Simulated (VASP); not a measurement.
Given:

```
CELL_PARAMETERS angstrom
     -3.02363     3.02363     5.60911
      3.02363    -3.02363     5.60911
      3.02363     3.02363    -5.60911
ATOMIC_POSITIONS crystal
  Ga 0.25000 0.75000 0.50000
  Ga 0.50000 0.50000 0.00000
  Ag 0.00000 0.00000 0.00000
  Ag 0.75000 0.25000 0.50000
  Se 0.59633 0.62500 0.47133
  Se 0.37500 0.84633 0.97133
  Se 0.15367 0.12500 0.52867
  Se 0.87500 0.40367 0.02867
```

Level of theory: modified Becke-Johnson potential (mBJ), VASP's PBE PAW potentials (set 64) (plane waves; VASP). Run with 400 eV cut-off, 4×4×4 Γ-centred mesh, Gaussian smearing of 0.050 eV, potentials Ga_d Ag Se.

mBJ is a potential without an energy functional, so only the levels count.

Task: Give the energies of bands 27 to 40 at the high-symmetry points, in eV from the valence-band maximum.

Result: 
| band | Γ | X | P | N | M | S | R |
|---|---|---|---|---|---|---|---|
| 27 | -2.70 | -2.57 | -2.62 | -2.58 | -2.74 | -2.63 | -2.54 |
| 28 | -2.63 | -2.57 | -2.62 | -2.47 | -2.74 | -2.44 | -2.54 |
| 29 | -2.30 | -2.19 | -2.11 | -2.46 | -2.36 | -2.33 | -2.26 |
| 30 | -2.15 | -2.19 | -2.11 | -2.29 | -2.36 | -2.15 | -2.26 |
| 31 | -1.57 | -1.22 | -1.19 | -1.78 | -1.16 | -1.84 | -1.40 |
| 32 | -1.55 | -1.22 | -1.18 | -1.42 | -1.16 | -1.58 | -1.40 |
| 33 | -1.55 | -0.73 | -0.75 | -1.36 | -1.09 | -1.31 | -0.77 |
| 34 | -0.22 | -0.73 | -0.75 | -1.22 | -1.09 | -1.23 | -0.77 |
| 35 | -0.22 | -0.39 | -0.54 | -0.70 | -0.73 | -0.56 | -0.48 |
| 36 | 0.00 | -0.39 | -0.54 | -0.27 | -0.73 | -0.25 | -0.48 |
| 37 | 1.37 | 2.38 | 2.61 | 2.82 | 3.02 | 2.88 | 2.57 |
| 38 | 3.42 | 2.38 | 2.61 | 3.36 | 3.02 | 3.21 | 2.57 |
| 39 | 3.59 | 4.31 | 4.06 | 4.35 | 3.58 | 3.79 | 4.61 |
| 40 | 4.97 | 4.31 | 4.06 | 5.12 | 3.58 | 4.53 | 4.61 |

The gap is direct, 1.37 eV, from the valence maximum at Γ to the conduction minimum at Γ.

The structure comes from a computed database's GaAgSe2 entry (I-42d); how it stands against other phases isn't given here. It was relaxed first. The cell's shape comes from a PBE relaxation.
